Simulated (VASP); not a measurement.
Input:

```
CELL_PARAMETERS angstrom
      1.80664     1.04306     5.03379
     -1.80664     1.04306     5.03379
      0.00000    -2.08613     5.03379
ATOMIC_POSITIONS crystal
  Na 0.49473 0.49473 0.49473
  C  0.99920 0.99920 0.99920
  N  0.07817 0.07817 0.07817
  O  0.91790 0.91790 0.91790
```

Level of theory: PBEsol GGA, VASP's PBE PAW potentials (set 64) (plane waves; VASP). Numerical set-up: 520 eV cut-off, 8×8×8 Γ-centred mesh, tetrahedra with Blöchl corrections, potentials Na_pv C N O.

The cores are frozen, which limits the accuracy of field gradients.

Task: Give the principal components of the electric field gradient (V/Å²) and the asymmetry η at each nucleus.

Result: 
```csv
atom,Vxx,Vyy,Vzz,η
Na1,-2.1,-2.1,4.3,0.00
C2,22.0,22.0,-44.0,0.00
N3,8.5,8.5,-16.9,0.00
O4,-54.6,-54.6,109.1,0.00
```

The structure comes from a computed database's NaCNO entry (R3m); how it stands against other phases isn't given here. It was relaxed first.
